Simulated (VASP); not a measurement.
Level of theory: PBEsol GGA, VASP's PBE PAW potentials (set 64) (plane waves; VASP 6.6.1).

VASP ran on this input.

**KPOINTS**
```
K-points
0
Gamma
 1 1 1
```

File POSCAR:
```
Cr atom
26.0
  0.4615384615   0.0000000000   0.0000000000
  0.0000000000   0.4807692308   0.0000000000
  0.0000000000   0.0000000000   0.5000000000
Cr
1
Cartesian
  0.0000000000   0.0000000000   0.0000000000
```

INCAR:
```
EDIFF=1E-6
PREC=Normal
LCHARG=.False.
LREAL=.False.
ISPIN=2   # spin-polarised
ENCUT=520   # plane-wave cut-off (eV)
LORBIT=10
SYSTEM=Cr atom
NUPDOWN=6
LASPH=.True.   # aspherical one-centre terms
NELM=200   # most electronic steps
GGA=PS   # PBEsol
ALGO=All
ISMEAR=0   # Gaussian
SIGMA=0.01   # width (eV)
MAGMOM=6
ISYM=0
LWAVE=.False.
LMAXMIX=4   # l cut-off of mixed one-centre charges
```

POTCAR, in this order: Cr_pv (PBE.64 set). Program: vasp_gam. Read from the step before: WAVECAR.

Output

### OSZICAR
```
       N       E                     dE             d eps       ncg     rms           ort
SDA:   1    -0.553373967222E+01   -0.55337E+01    0.00000E+00    13   0.109E-01   0.000E+00
CGA:   2    -0.553498020720E+01   -0.12405E-02   -0.12407E-02    13   0.408E-02   0.148E-04
CGA:   3    -0.553572500142E+01   -0.74479E-03   -0.74480E-03    13   0.151E-02   0.124E-05
CGA:   4    -0.553594910541E+01   -0.22410E-03   -0.22320E-03    13   0.340E-03  -0.226E-04
CGA:   5    -0.553601774469E+01   -0.68639E-04   -0.68653E-04    13   0.187E-03  -0.867E-06
CGA:   6    -0.553606353434E+01   -0.45790E-04   -0.45705E-04    13   0.985E-04   0.147E-05
CGA:   7    -0.553608958998E+01   -0.26056E-04   -0.26249E-04    13   0.656E-04  -0.281E-05
CGA:   8    -0.553610788126E+01   -0.18291E-04   -0.18163E-04    13   0.398E-04   0.151E-05
CGA:   9    -0.553611993478E+01   -0.12054E-04   -0.11878E-04    13   0.243E-04   0.213E-05
CGA:  10    -0.553612929555E+01   -0.93608E-05   -0.92192E-05    13   0.193E-04   0.990E-06
CGA:  11    -0.553613602402E+01   -0.67285E-05   -0.67156E-05    13   0.959E-05   0.119E-06
CGA:  12    -0.553613889625E+01   -0.28722E-05   -0.28918E-05    13   0.327E-05  -0.344E-06
CGA:  13    -0.553613965017E+01   -0.75392E-06   -0.75546E-06    13   0.751E-06   0.176E-06
   1 F= -.55361397E+01 E0= -.55361397E+01  d E =-.747731E-56  mag=     6.0000
```

### OUTCAR
```
------------------------ aborting loop because EDIFF is reached ----------------------------------------
  FORCE on cell =-STRESS in cart. coord.  units (eV):
  Direction    XX          YY          ZZ          XY          YZ          ZX
  --------------------------------------------------------------------------------------
  Total       -0.0073535     -0.0068425     -0.0054683     -0.0000001      0.0000000      0.0000000
  in kB       -0.0060418     -0.0056220     -0.0044929     -0.0000001      0.0000000      0.0000000
  external PRESSURE =      -0.0053856 kB  Pullay stress =       0.0000000 kB
  volume of cell :     1950.00
      direct lattice vectors                 reciprocal lattice vectors
    12.000000000  0.000000000  0.000000000     0.083333333  0.000000000  0.000000000
     0.000000000 12.500000000  0.000000000     0.000000000  0.080000000  0.000000000
     0.000000000  0.000000000 13.000000000     0.000000000  0.000000000  0.076923077
 POSITION                                       TOTAL-FORCE (eV/Angst)
 -----------------------------------------------------------------------------------
      0.00000      0.00000      0.00000        -0.000001     -0.000000     -0.000001
 -----------------------------------------------------------------------------------
    total drift:                               -0.000001     -0.000000     -0.000001
  FREE ENERGIE OF THE ION-ELECTRON SYSTEM (eV)
  ---------------------------------------------------
  free  energy   TOTEN  =        -5.5361396502 eV

  energy  without entropy=       -5.5361396502  energy(sigma->0) =       -5.53613965

 total charge

# of ion       s       p       d       tot
------------------------------------------
    1        0.247   5.976   4.342  10.565

 magnetization (x)

# of ion       s       p       d       tot
------------------------------------------
    1        0.247   0.001   4.342   4.589
```
(Selected blocks of OUTCAR.)

The six unpaired electrons are those of 3d⁵4s¹, the septet ground state of the free Cr atom.

The cell is a free atom in a box.
